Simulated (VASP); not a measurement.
Given:

```
LaO
1.0
    3.54900     0.00000     0.00000
    0.00000     3.54900     0.00000
    0.00000     0.00000     3.54900
La O
1 1
Cartesian
  0.00000   0.00000   0.00000
  1.77450   1.77450   1.77450
```

Computed with PBEsol GGA, VASP's PBE PAW potentials (set 64) (plane waves; VASP). Run with 520 eV cut-off, 9×9×9 Γ-centred mesh, first-order Methfessel-Paxton smearing of 0.10 eV, potentials La O.

Energy and stress use the plane-wave basis of the starting cell.

Problem. The ions, cell shape and volume are relaxed. What does this cell relax into?

Solution. 
```
LaO
1.0
    3.10641     0.00000     0.00000
    0.00000     3.10641     0.00000
    0.00000     0.00000     3.10641
La O
1 1
Cartesian
  0.00000   0.00000   0.00000
  1.55321   1.55321   1.55321
```
Space group Pm-3m (221), at a tolerance of 0.03 Å.

Problem. How do energy and volume change from the first to the last step?

Solution. The energy (σ→0) changes by -738.2 meV/atom and the volume by -32.9 %, in 6 ionic steps.

```json
[
 {"step": "1", "E(σ→0) (eV)": "-13.9073", "max force (eV/Å)": "0.000", "pressure (GPa)": "-22.10", "volume (Å³)": "44.70"},
 {"step": "2", "E(σ→0) (eV)": "-15.2855", "max force (eV/Å)": "0.000", "pressure (GPa)": "14.20", "volume (Å³)": "27.57"},
 {"step": "3", "E(σ→0) (eV)": "-15.3836", "max force (eV/Å)": "0.000", "pressure (GPa)": "-0.29", "volume (Å³)": "30.04"},
 {"step": "4", "E(σ→0) (eV)": "-15.3831", "max force (eV/Å)": "0.000", "pressure (GPa)": "0.89", "volume (Å³)": "29.78"},
 {"step": "5", "E(σ→0) (eV)": "-15.3833", "max force (eV/Å)": "0.000", "pressure (GPa)": "-0.68", "volume (Å³)": "30.13"},
 {"step": "6", "E(σ→0) (eV)": "-15.3837", "max force (eV/Å)": "0.000", "pressure (GPa)": "0.00", "volume (Å³)": "29.98"}
]
```

The structure was generated: LaO was put into the CsCl type type (Pm-3m), which need not be its known phase. This run relaxes it. Symmetry was kept, so distortions that lower it aren't found. The electron count is odd and the run is not spin-polarised, which forces a metal.
